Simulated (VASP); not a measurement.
Method: PBE GGA, VASP's PBE PAW potentials (set 64) (plane waves; VASP 6.6.1).

VASP ran on this input.

### INCAR
```
SYSTEM = ZnF2(110) slab
PREC = Normal
ENCUT = 450
EDIFF = 1E-6
NELM = 100
ALGO = Normal
LREAL = Auto
LASPH = .TRUE.
ISMEAR = 0
SIGMA = 0.05
GGA = PE
LMAXMIX = 4
LWAVE = .FALSE.
LCHARG = .FALSE.
NELMIN = 4
LDIPOL = .TRUE.
IDIPOL = 3
DIPOL = 0.5 0.5 0.5
LVHAR = .TRUE.
LORBIT = 11
```

KPOINTS:
```
kpoints
0
gamma
 6 3 1
```

**POSCAR**
```
ZnF2(110) slab
1
    3.1862536171     0.0000000000     0.0000000000
    0.0000000000     6.7945878252     0.0000000000
    0.0000000000     0.0000000000    32.3199757989
F Zn
20 10
Direct
  0.0000000000   0.5000000000   0.2487695679
  1.0000000000   0.0000000000   0.3549323601
  0.5000000000   0.8162565943   0.2852781936
  0.5000000000   0.1837434057   0.2852781936
  0.0000000000   0.5000000000   0.3299784786
  1.0000000000   0.5000000000   0.4585002735
  0.5000000000   0.3026229321   0.3951133175
  0.5000000000   0.6973770679   0.3951133175
  0.0000000000   0.0000000000   0.4367243650
  0.0000000000   0.0000000000   0.5632756350
  0.5000000000   0.8045334542   0.5000000000
  0.5000000000   0.1954665458   0.5000000000
  0.0000000000   0.5000000000   0.5414997265
  1.0000000000   0.5000000000   0.6700215214
  0.5000000000   0.3026229321   0.6048866825
  0.5000000000   0.6973770679   0.6048866825
  0.0000000000   0.0000000000   0.6450676399
  0.5000000000   0.8162565943   0.7147218064
  0.5000000000   0.1837434057   0.7147218064
  1.0000000000   0.5000000000   0.7512304321
  1.0000000000   0.0000000000   0.2929551039
  0.5000000000   0.5000000000   0.2842019451
  0.0000000000   0.5000000000   0.3933439521
  0.5000000000   0.0000000000   0.3967560507
  0.0000000000   0.0000000000   0.5000000000
  0.5000000000   0.5000000000   0.5000000000
  0.0000000000   0.5000000000   0.6066560479
  0.5000000000   0.0000000000   0.6032439493
  0.0000000000   0.0000000000   0.7070448961
  0.5000000000   0.5000000000   0.7157980549
```

POTCAR, in this order: F Zn (PBE.64 set). Program: vasp_std. Read from the step before: WAVECAR.

What will the output report for the number of irreducible k-points (NKPTS), largest plane-wave count, number of space-group operations, FFT grid (NGX, NGY, NGZ)?

| Quantity | Result |
|---|---|
| number of irreducible k-points (NKPTS) | 8 |
| largest plane-wave count | 15254 |
| number of space-group operations | 8 |
| FFT grid (NGX, NGY, NGZ) | 18 × 36 × 168 |

The cell is a thin slab with vacuum, built from ZnF2 (rutile): (110) face.
